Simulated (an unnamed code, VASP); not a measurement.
# Cross-check of HfSnS4 (1T-SnS2 under 1T-HfS2, AA') between VASP and the unnamed code

One calculation is typed for both programs; each brings its own data sets. How far apart do they land? Of the first pair: The structure shown is the start of the unnamed-code relaxation below; VASP solves that cell, so the two are compared at the walk's first step.

Program: the unnamed code. Level of theory: plane waves, with VASP 6.6.1 beside it; PBE with D3(BJ). Results are calculated unless marked as measured.

**1. Set-up**

The cell holds 6 atoms: 4 S, 1 Sn and 1 Hf. Its edges and angles: a = 3.670 Å, b = 3.670 Å, c = 47.027 Å, α = 90.0°, β = 90.0°, γ = 120.0°. Vacuum lies along c.

**2. The unnamed code: relaxation, PBE with D3(BJ)**

The unnamed code runs on its default PAW (the set named soft_2) files.

The two programs are compared at the cell with which this relaxation starts, whose forces are those of its first step.

input.yaml

```yaml
crystal:
  lattice:
    - [3.67, 0.0, 0.0]
    - [-1.835, 3.1783132319, 0.0]
    - [0.0, 0.0, 47.0273260323]
  atoms:
    - { symbol: S, position: [0.6666666667, 0.3333333333, 0.414652536] }
    - { symbol: Sn, position: [0.0, 0.0, 0.433951601] }
    - { symbol: S, position: [0.3333333333, 0.6666666667, 0.4532506659] }
    - { symbol: S, position: [0.6666666667, 0.3333333333, 0.5170433638] }
    - { symbol: Hf, position: [0.3333333333, 0.6666666667, 0.5511954139] }
    - { symbol: S, position: [0.0, 0.0, 0.585347464] }
  periodic: [true, true, false]
kpoints:
  mp_grid: { grid: [12, 12, 1] }
hamiltonian:
  xc: pbe
  dispersion: d3bj
scf:
  occupations: { method: fermi_dirac, width: 0.05 }
  convergence: { dr2_threshold: 1.0e-09 }
relax:
  f_tol: 0.004
  max_steps: 90
  cell: {}
output:
  write_potential: true
  write_density: true
  volumetric_format: npy
```

The run is started by

```
dft run input.yaml --threads 4 --pin off --max-ram 8192MiB --backend cpu --events-out ev --progress --plain --runs-dir out
```

Numbers of over 12 decimals in the logs are rounded to 6 here.

The program printed:

```text
Warning: relax.cell: scf.convergence.dr2_threshold = 1e-9 eV is looser than the 1.84624198955e-10 eV advised for a relaxation that steers and ends on the stress (1e-10 eV for each atom of the cell: 6, times the square of relax.cell.stress_2d_tol = 0.05 N/m over 18.0 Å (the atoms' height at the walk's start and 5 Å past either face), 2.774e-2 GPa, over a crystal's default 0.05). What an SCF threshold leaves in a stress goes as its square root, and in the free energy as the threshold itself, and one threshold admits the most on a small cell: [figures from the program's tests cut] Set scf.convergence.dr2_threshold to 1.84624198955e-10 eV or tighter. [rest of the remark cut]
Engine: dft, x86_64-unknown-linux-gnu
Pseudopotentials: kind: paw
Pseudopotential: S, paw, valence charge 6, recommended cutoff 420 eV (normal), S.paw
Pseudopotential: Sn, paw, valence charge 14, recommended cutoff 420 eV (normal), Sn.paw
Pseudopotential: Hf, paw, valence charge 26, recommended cutoff 420 eV (normal), Hf.paw
Functional definition: PBE
  parameter kappa = 0.804
  parameter beta = 0.066725
  exchange = pbe_x(kappa = kappa, mu = beta*pi^2/3)
  correlation = pbe_c(beta = beta)
Crystal: 6 atoms, lattice volume = 548.546 Å³
Basis set: ecut = 420 eV, 10669 PW (Γ), exchange–correlation on 50×50×640 points (8 copies of the dense FFT grid, shifted against one another)
Bands: 39, of which v1, the nominal top of the filled ones, is band 32 counted from 1 (31 counted from 0)
Symmetry: 6 space group operations
Space group: P3m1 (ITA 156), of the structure as read, at distance tolerance 8.2e-5 Å
k-points: 19 of 144 (time reversal used)
Non-local potential: S, projectors of the file, l = 0: 2, l = 1: 2, l = 2: 2
Non-local potential: Sn, projectors of the file, l = 0: 2, l = 1: 2, l = 2: 2, l = 3: 2
Non-local potential: Hf, projectors of the file, l = 0: 3, l = 1: 2, l = 2: 2, l = 3: 3
PAW form: soft (Blöchl's): semilocal exchange-correlation on the pseudo side does not see the compensation charge
PAW one-centre angular grid: S, 110 points (default); XC on 64 Gauss nodes
PAW one-centre angular grid: Sn, 590 points (default); XC on 64 Gauss nodes
PAW one-centre angular grid: Hf, 590 points (default); XC on 64 Gauss nodes
Initial density: superposition of atomic densities (neutral atoms: chi_scale 0, normalization atom), corrected by the library's trained network
Initial wavefunctions: pseudopotential atomic-orbital guess
Functional: x = pbe(κ = 0.804, μ = 0.219515), c = pbe(β = 0.066725)
SCF iter   1: F=—  HF=-25357.119535 eV  |F-HF|=—  |Δ(HF+E_count)|=         —  Δρ=1.80e-3  dr2=5.50e-2  ethr=1.77e-3  ⟨swp⟩=18.9  Hψ=6011  notcnv=0  defer=5
preconditioner: auto → Resta (q_TF=auto, 1.907 Å⁻¹)  ε∞=1.7  [insulator: Δε(μ)=0.879 eV  Ē_g=13.738 eV  σ=0.050 eV  W_gap=1.00  n_scr=28 (ndim 8)  ℏωp=11.9 eV  f_vac=0.752  D(μ)=0.00/eV (n_scr^D=0)  ε∞_Penn≈1.7  vacuum switching on, ρ_ref=1.4e-2 e/Å³]
SCF iter   2: F=—  HF=-25357.106574 eV  |F-HF|=—  |Δ(HF+E_count)|=   1.30e-2  Δρ=1.05e-3  dr2=3.20e-2  ethr=8.60e-5  ⟨swp⟩=3.6  Hψ=1830  notcnv=0  defer=35
SCF iter   3: F=—  HF=-25357.105679 eV  |F-HF|=—  |Δ(HF+E_count)|=   8.95e-4  Δρ=7.43e-4  dr2=2.60e-2  ethr=4.99e-5  ⟨swp⟩=3.1  Hψ=1178  notcnv=0  defer=35
SCF iter   4: F=—  HF=-25357.103333 eV  |F-HF|=—  |Δ(HF+E_count)|=   2.35e-3  Δρ=3.26e-4  dr2=1.70e-3  ethr=4.06e-5  ⟨swp⟩=2.1  Hψ=1026  notcnv=0  defer=36
SCF iter   5: F=—  HF=-25357.103361 eV  |F-HF|=—  |Δ(HF+E_count)|=   2.83e-5  Δρ=1.55e-4  dr2=1.66e-4  ethr=2.65e-6  ⟨swp⟩=3.1  Hψ=1264  notcnv=0  defer=35
SCF iter   6: F=—  HF=-25357.103500 eV  |F-HF|=—  |Δ(HF+E_count)|=   1.39e-4  Δρ=5.23e-5  dr2=1.48e-5  ethr=2.59e-7  ⟨swp⟩=3.0  Hψ=1442  notcnv=0  defer=35
SCF iter   7: F=—  HF=-25357.103495 eV  |F-HF|=—  |Δ(HF+E_count)|=   5.33e-6  Δρ=2.38e-5  dr2=6.43e-6  ethr=2.32e-8  ⟨swp⟩=2.9  Hψ=1550  notcnv=0  defer=35
SCF iter   8: F=—  HF=-25357.103494 eV  |F-HF|=—  |Δ(HF+E_count)|=   8.54e-7  Δρ=7.73e-6  dr2=5.57e-7  ethr=1.00e-8  ⟨swp⟩=3.6  Hψ=1487  notcnv=0  defer=35
SCF iter   9: F=—  HF=-25357.103560 eV  |F-HF|=—  |Δ(HF+E_count)|=   6.57e-5  Δρ=3.07e-6  dr2=4.10e-8  ethr=8.70e-10  ⟨swp⟩=3.1  Hψ=1709  notcnv=0  defer=35
SCF iter  10: F=—  HF=-25357.103560 eV  |F-HF|=—  |Δ(HF+E_count)|=   5.81e-8  Δρ=1.16e-6  dr2=4.30e-9  ethr=6.41e-11  ⟨swp⟩=3.1  Hψ=1532  notcnv=0  defer=35
[...]
SCF iter   7: F=—  HF=-25361.273041 eV  |F-HF|=—  |Δ(HF+E_count)|=   2.76e-9  Δρ=4.46e-7  dr2=3.15e-9  ethr=3.91e-11  ⟨swp⟩=2.2  Hψ=867  notcnv=0
SCF iter   8: F=-25361.273041 eV  HF=-25361.273041 eV  |F-HF|=1.60e-10  |Δ(HF+E_count)|=  5.82e-11  Δρ=1.28e-7  dr2=9.55e-11  ethr=1.56e-12  ⟨swp⟩=12.4  Hψ=5979  notcnv=0
SCF 8 converged in 8 iterations: F = -25361.273041 eV  dr2 = 9.55e-11
relax step   8: F+E_penalty+E_count = -25361.27304136 eV  Δ(F+E_penalty+E_count) = -2.170e-5 eV  max|allowed force component| = 5.758e-4 eV/Å  Δτ_max = 0.0010 Å  P = -0.003 N/m  Ω = 539.574 Å³  energy of the carried Pulay correction = +8.603e-4 eV  fix = [c, alpha, beta]  reactions: c -0.000 N/m  (8 SCF iters, accepted)
Initial wavefunctions: pseudopotential atomic-orbital guess (no wavefunctions were taken with the density)
iter 1 solved again at ethr=2.48e-7 eV; its pass at ethr=3.10e-3 eV (dr2=1.59e-4 eV) is discarded
SCF iter   1: F=—  HF=-25361.272556 eV  |F-HF|=—  |Δ(HF+E_count)|=         —  Δρ=8.01e-6  dr2=4.96e-8  ethr=2.48e-7  ⟨swp⟩=6.3  Hψ=9188  notcnv=0
eigensolver tolerance schedule: the retry pair's looser diagonalisation over-reported the residual by 3193.18 of it (diagonalisation noise at 0.34 of the residual, at the tolerance the schedule requests for it); recorded, not acted on — ethr = c·dr2/N_el stays at c = 1.0e-1
SCF iter   2: F=—  HF=-25361.272593 eV  |F-HF|=—  |Δ(HF+E_count)|=   3.69e-5  Δρ=4.56e-6  dr2=4.30e-8  ethr=7.76e-11  ⟨swp⟩=5.4  Hψ=2805  notcnv=0
SCF iter   3: F=—  HF=-25361.272593 eV  |F-HF|=—  |Δ(HF+E_count)|=   1.12e-8  Δρ=2.41e-6  dr2=1.33e-8  ethr=6.72e-11  ⟨swp⟩=2.3  Hψ=1353  notcnv=0
SCF iter   4: F=—  HF=-25361.272593 eV  |F-HF|=—  |Δ(HF+E_count)|=   1.31e-8  Δρ=1.26e-6  dr2=2.87e-8  ethr=2.08e-11  ⟨swp⟩=3.1  Hψ=1442  notcnv=0
SCF iter   5: F=-25361.272593 eV  HF=-25361.272593 eV  |F-HF|=3.27e-10  |Δ(HF+E_count)|=   1.12e-9  Δρ=4.74e-7  dr2=9.36e-10  ethr=1.56e-12  ⟨swp⟩=15.9  Hψ=7233  notcnv=0
SCF 9 converged in 5 iterations: F = -25361.272593 eV  dr2 = 9.36e-10
relax step   9: F+E_penalty+E_count = -25361.27259255 eV  Δ(F+E_penalty+E_count) = +4.488e-4 eV  max|allowed force component| = 4.923e-4 eV/Å  Δτ_max = 0.0000 Å  P = -0.039 N/m  Ω = 539.574 Å³  fix = [c, alpha, beta]  reactions: c -0.000 N/m  stress off target by 3.87e-2 N/m on what of the cell is left free  SCF on the basis re-selected at this cell (its energy is not comparable with the rows above)  (5 SCF iters)
basis re-selected at this cell: Δ(F+E_penalty+E_count) = +4.488e-4 eV, ΔP = -0.035 N/m vs the last step (what re-selecting the basis moved, of the pressure what is left beyond the Pulay correction that the steps carried, after the strain that the cell walked since its last selection, with what the two solves' SCF thresholds leave and, on support functions, any second-order correction that the steps lacked; it is no m [...]
WARN: The output density's exchange-correlation potential varies sharply where the density is thin. Do not read a vacuum level from v_tot or v_xc, or from such a field of the output density. On a cell that repeats whose density bears no net charge and no dipole along the vacuum's axis use v_es (v_loc + v_h of the components); under efield.dipole_correction with no amplitude use v_es + v_field, which holds any externa [...]
SCF converged after 5 iterations
Free energy (F): -25361.272593 eV
Harris-Foulkes:  -25361.272593 eV  (|F-HF|=3.27e-10)
Internal energy: -25361.272592 eV  (E = F + TS)
E sigma→0 (E₀):  -25361.272592 eV
Entropy (-TS):   -0.000000 eV (-0.000 meV/atom)
Fermi energy:    -5.856772 eV
--- Per-component energies (eV) ---
  E_band       = -1250.418559
  E_kinetic    = 1034.587817
  E_local      = -275753.848181  (includes V_loc(G=0)·N_el)
  E_nonlocal   = -1159.862045
  E_hartree    = 137148.859947
  E_xc         = -1068.646360
  E_vxc        = -709.304219  (∫ρ·V_xc dr)
  E_paw        = -13470.648527  (= ΣΔE_a)
  E_vpaw       = 1040.282866  (= ΣTr[D̂ρ^β])
  E_aug_tail   = 0.000004  (compensation charges beyond the density's cutoff)
  E_ewald      = 127909.941757
  E_disp       = -1.657004  (pairwise vdW)
  E_smearing   = -0.000000  (= −TS)
  E_closure    = 0.000000  (closes the sum)
  Σ components = -25361.272593   (vs F -25361.272593, Δ=0.00e0)
--- Forces (eV/Å), atoms counted from 1 ---
  atom   1  S      0.00000000    -0.00000000    -0.00016384
  atom   2  Sn    -0.00000000     0.00000000     0.00009896
  atom   3  S     -0.00000000     0.00000000     0.00044478
  atom   4  S      0.00000000    -0.00000000     0.00008752
  atom   5  Hf     0.00000000    -0.00000000     0.00002295
  atom   6  S     -0.00000000     0.00000000    -0.00049274
  max |Σ_I F_I| component: 2.37e-6 eV/Å
--- 2D stress c σ (N/m, compression-positive) ---
       -0.038670       0.000000       0.000000
        0.000000      -0.038670       0.000000
        0.000000       0.000000      -0.000000
  P = ½ c Tr σ = -0.0387 N/m
--- Band table (eV; the first three rows and the last of 19) ---
  k-point 0: bands = [... 28 lower, -6.7884, -6.7884, -6.4279, -6.4279, -4.3511, -4.3511, -4.1268, -3.5452, ... 3 higher]
  k-point 1: bands = [... 28 lower, -6.9345, -6.7751, -6.7367, -6.6144, -4.3262, -4.1016, -3.8622, -3.3784, ... 3 higher]
  k-point 2: bands = [... 28 lower, -7.5302, -7.0154, -6.7059, -6.6861, -4.4718, -3.6966, -3.5862, -3.0453, ... 3 higher]
  k-point 18: bands = [... 28 lower, -8.2722, -8.2534, -7.3528, -7.3417, -4.1052, -3.6240, -2.8059, -2.7754, ... 3 higher]
  the weakly bound empty levels are not read free of the cell's end (no_gap_told)
--- Relaxed structure (8 steps of the walk, 8 accepted, 1 SCFs on fresh bases) ---
  F+E_penalty+E_count = -25361.27259255 eV   max|allowed force component| = 4.923e-4 eV/Å   (the final SCF, on the basis selected at the relaxed cell)
  cell:  # Å, volume = 539.5736 Å³
    - [3.639862, 0.0, 0]
    - [-1.819931, 3.152213, 0]
    - [0, 0, 47.0273260323]
  atoms:
    - { symbol: S, position: [0.666667, 0.333333, 0.398057] }
    - { symbol: Sn, position: [0, 0, 0.429787] }
    - { symbol: S, position: [0.333333, 0.666667, 0.461457] }
    - { symbol: S, position: [0.666667, 0.333333, 0.524694] }
    - { symbol: Hf, position: [0.333333, 0.666667, 0.555362] }
    - { symbol: S, position: [0, 0, 0.586084] }
```

Wall time 4.1 min (4 threads of Intel Xeon at 2.50GHz (Skylake/Cascade Lake), shared host); peak memory 1.1 GiB.

**3. VASP: single point, PBE with D3(BJ), start cell, pair 1**

The same cell, functional, mesh and smearing now go to VASP, with its own data sets.

Lines of VASP's logs that name or quote its potential files are left out.

INCAR

```
SYSTEM = HfSnS4
PREC = Accurate
ENCUT = 400
EDIFF = 1E-06
NELM = 120
ISMEAR = -1
SIGMA = 0.05
LREAL = .FALSE.
ALGO = Normal
GGA = PE
IVDW = 12
NBANDS = 30
LASPH = .TRUE.
LORBIT = 11
LWAVE = .FALSE.
LCHARG = .FALSE.
ISIF = 2
LDIPOL = .TRUE.
IDIPOL = 3
DIPOL = 0.5 0.5 0.492
LVHAR = .TRUE.
GGA_COMPAT = .FALSE.
EFERMI = MIDGAP
NELMDL = -8
KPAR = 2
```

POSCAR

```
HfSnS4
1.0
    3.6700000000      0.0000000000      0.0000000000
   -1.8350000000      3.1783130000      0.0000000000
    0.0000000000      0.0000000000     47.0273260000
S Sn Hf
4 1 1
Direct
    0.6666666667      0.3333333333      0.4146525363
    0.3333333333      0.6666666667      0.4532506696
    0.6666666667      0.3333333333      0.5170433675
    0.0000000000      0.0000000000      0.5853474637
    0.0000000000      0.0000000000      0.4339515923
    0.3333333333      0.6666666667      0.5511954050
```

KPOINTS

```
Automatic mesh
0
Gamma
12 12 1
0 0 0
```

PAW data sets: S, Sn_d and Hf_pv (PBE family, release 64).

The run is started by

```
mpirun -np 2 vasp_std
```

The program printed:

```text
[banner, memory and clock lines left out]
running    2 mpi-ranks, on    1 nodes
 distrk:  each k-point on    1 cores,    2 groups
 distr:  one band on    1 cores,    1 groups

 POSCAR found type information on POSCAR S SnHf
 POSCAR found :  3 types and       6 ions
 LDA part: xc-table for (Slater+PW92), standard interpolation
 POSCAR, INCAR and KPOINTS ok, starting setup
 FFT: planning ... GRIDC
 FFT: planning ... GRID_SOFT
 FFT: planning ... GRID
 WAVECAR not read
 entering main loop
       N       E                     dE             d eps       ncg     rms          rms(c)
DAV:   1     0.362502478869E+03    0.36250E+03   -0.17695E+04  1436   0.101E+03
DAV:   2     0.192425794484E+02   -0.34326E+03   -0.33310E+03  1550   0.243E+02
DAV:   3    -0.324300811750E+02   -0.51673E+02   -0.51146E+02  1352   0.108E+02
DAV:   4    -0.347741706611E+02   -0.23441E+01   -0.23319E+01  1560   0.274E+01
DAV:   5    -0.348387070394E+02   -0.64536E-01   -0.64447E-01  1642   0.409E+00
DAV:   6    -0.348405647825E+02   -0.18577E-02   -0.18573E-02  1744   0.674E-01
DAV:   7    -0.348406029330E+02   -0.38151E-04   -0.38143E-04  1722   0.869E-02
DAV:   8    -0.348406040164E+02   -0.10834E-05   -0.10831E-05  1408   0.124E-02    0.423E+01
DAV:   9    -0.320044906042E+02    0.28361E+01   -0.75413E+00  1284   0.160E+01    0.314E+01
DAV:  10    -0.320067680736E+02   -0.22775E-02   -0.41504E+00  1602   0.117E+01    0.510E+00
DAV:  11    -0.318311623508E+02    0.17561E+00   -0.72873E-01  1510   0.628E+00    0.330E+00
DAV:  12    -0.318184472601E+02    0.12715E-01   -0.19075E-01  1448   0.244E+00    0.125E+00
DAV:  13    -0.318186113605E+02   -0.16410E-03   -0.25565E-02  1370   0.937E-01    0.631E-01
DAV:  14    -0.318184265797E+02    0.18478E-03   -0.36857E-03  1416   0.317E-01    0.244E-01
[...]
DAV:  23    -0.318185331128E+02   -0.64206E-04   -0.40950E-06  1086   0.562E-03    0.651E-03
DAV:  24    -0.318185512618E+02   -0.18149E-04   -0.66493E-07   970   0.284E-03    0.574E-03
DAV:  25    -0.318185645695E+02   -0.13308E-04   -0.37125E-07   908   0.245E-03    0.280E-03
DAV:  26    -0.318185722935E+02   -0.77241E-05   -0.25706E-07   888   0.234E-03    0.744E-04
DAV:  27    -0.318185782505E+02   -0.59570E-05   -0.12351E-07   834   0.206E-03    0.107E-03
DAV:  28    -0.318185805786E+02   -0.23281E-05   -0.65045E-08   846   0.987E-04    0.116E-03
DAV:  29    -0.318185830165E+02   -0.24379E-05   -0.41543E-08   816   0.987E-04    0.348E-04
DAV:  30    -0.318185839878E+02   -0.97134E-06   -0.32633E-08   822   0.664E-04
   1 F= -.33539876E+02 E0= -.33539720E+02  d E =-.313054E-03
```

OUTCAR, selected parts (step 3):

```text
ion  position               nearest neighbor table
   1  0.667  0.333  0.415-   5 2.31   5 2.31   5 2.31   2 2.79   2 2.79   2 2.79
   2  0.333  0.667  0.453-   5 2.31   5 2.31   5 2.31   1 2.79   1 2.79   1 2.79
   3  0.667  0.333  0.517-   6 2.66   6 2.66   6 2.66
   4  0.000  0.000  0.585-   6 2.66   6 2.66   6 2.66
   5  0.000  0.000  0.434-   1 2.31   1 2.31   1 2.31   2 2.31   2 2.31   2 2.31
   6  0.333  0.667  0.551-   3 2.66   3 2.66   3 2.66   4 2.66   4 2.66   4 2.66

  LATTYP: Found a hexagonal cell.
 ALAT       =     3.6700000000
 C/A-ratio  =    12.8139852861

 Subroutine GETGRP returns: Found  6 space group operations
 (whereof  6 operations were pure point group operations)

The static configuration has the point symmetry C_3v.

 Found     19 irreducible k-points:

   k-points           NKPTS =     19   k-points in BZ     NKDIM =     19   number of bands    NBANDS=     30

   dimension x,y,z NGX =    24 NGY =   24 NGZ =  320
   dimension x,y,z NGXF=    48 NGYF=   48 NGZF=  640

   ENCUT  =  400.0 eV  29.40 Ry    5.42 a.u.   5.98  5.98 76.69*2*pi/ulx,y,z

   NELECT =      48.0000    total number of electrons

 k-points in reciprocal lattice and weights: Automatic mesh
   0.00000000  0.00000000  0.00000000       0.007
   0.08333333 -0.00000000  0.00000000       0.042
   0.16666667 -0.00000000  0.00000000       0.042
   0.25000000 -0.00000000  0.00000000       0.042
   0.33333333 -0.00000000  0.00000000       0.042
   0.41666667 -0.00000000  0.00000000       0.042
   0.50000000 -0.00000000  0.00000000       0.021
   0.08333333  0.08333333  0.00000000       0.042
   0.16666667  0.08333333  0.00000000       0.083
[...]
0.33333333  0.25000000  0.00000000       0.083
   0.33333333  0.33333333  0.00000000       0.014

 dipolmoment           0.000000      0.000000      0.004599 electrons x Angstroem

 average (electrostatic) potential at core
       1 -94.2914       2 -94.2918       3 -94.2276       4 -94.2061       5-110.2512
       6 -46.7818

 E-fermi :  -3.1238

 k-point     1 :       0.0000    0.0000    0.0000
  band No.  band energies     occupation
    ...
     20      -5.7095      2.00000
     21      -5.1390      2.00000
     22      -4.3509      2.00000
     23      -3.7592      1.99999
     24      -3.7592      1.99999
     25      -1.7572      0.00000
     26      -1.7572      0.00000
     27      -1.6185      0.00000
     28      -1.3618      0.00000
     29       0.1772      0.00000
    ...

 k-point     2 :       0.0833   -0.0000    0.0000
  band No.  band energies     occupation
    ...
     20      -5.1237      2.00000
     21      -4.7316      2.00000
     22      -4.2587      2.00000
     23      -4.0207      2.00000
     24      -3.9244      2.00000
     25      -1.7971      0.00000
     26      -1.5593      0.00000
     27      -1.3670      0.00000
     28      -1.0022      0.00000
     29       0.2604      0.00000
    ...

 k-point     3 :       0.1667   -0.0000    0.0000
  band No.  band energies     occupation
    ...
     20      -5.1584      2.00000
     21      -4.5463      2.00000
     22      -4.5050      2.00000
     23      -4.2431      2.00000
     24      -3.6618      1.99996
     25      -2.0323      0.00000
     26      -1.1414      0.00000
     27      -0.9763      0.00000
     28      -0.5521      0.00000
     29       0.3969      0.00000
    ...

 Edisp (eV)   -1.72129

  Total      15.89265    15.89264     5.58100     0.00000     0.00000    -0.00000
  in kB      46.41879    46.41878    16.30084     0.00000     0.00000    -0.00000
  external pressure =       36.38 kB  Pullay stress =        0.00 kB

  energy-cutoff  :      400.00
  volume of cell :      548.55
      direct lattice vectors                 reciprocal lattice vectors
     3.670000000  0.000000000  0.000000000     0.272479564  0.157316161  0.000000000
    -1.835000000  3.178313000  0.000000000     0.000000000  0.314632322  0.000000000
     0.000000000  0.000000000 47.027326000     0.000000000  0.000000000  0.021264233

 POSITION                                       TOTAL-FORCE (eV/Angst)
 -----------------------------------------------------------------------------------
      1.83500      1.05944     19.50000         0.000000      0.000000     -6.543516
     -0.00000      2.11888     21.31517        -0.000000     -0.000000      6.495241
      1.83500      1.05944     24.31517        -0.000000      0.000000      1.897423
      0.00000      0.00000     27.52733         0.000000     -0.000000     -1.917124
      0.00000      0.00000     20.40758         0.000000     -0.000000      0.062179
     -0.00000      2.11888     25.92125        -0.000000     -0.000000      0.005798
 -----------------------------------------------------------------------------------
    total drift:                               -0.000000     -0.000000     -0.000901

  FREE ENERGIE OF THE ION-ELECTRON SYSTEM (eV)
  ---------------------------------------------------
  free  energy   TOTEN  =       -33.5398764314 eV

  energy  without entropy=      -33.5395633770  energy(sigma->0) =      -33.53971990

 vacuum level on the upper side and lower side of the slab         2.577         2.506

 total charge
# of ion       s       p       d       tot
------------------------------------------
    1        1.361   2.552   0.000   3.913
    2        1.362   2.551   0.000   3.913
    3        1.349   2.354   0.000   3.703
    4        1.347   2.354   0.000   3.701
    5        1.028   1.446  10.402  12.876
    6        0.291   6.424   1.297   8.012
--------------------------------------------------
tot          6.740  17.682  11.698  36.119

[... 3 further parts left out ...]
```

[end of part 1 of 2]

[Lines on the potential files, build, host, timing and source positions are cut from VASP's logs without a mark.]

[Logs are printed without paths, hosts, clocks, repeated set-up lines and the standing remarks that a program may print on its own settings, such as how far it seeks lower states.]

[Hosts, paths, dates, database ids (printed as entryN), source tags and the programs' standing remarks are cut or masked in the printed files.]

[VASP runs that did not converge can be left out without a line of their own.]
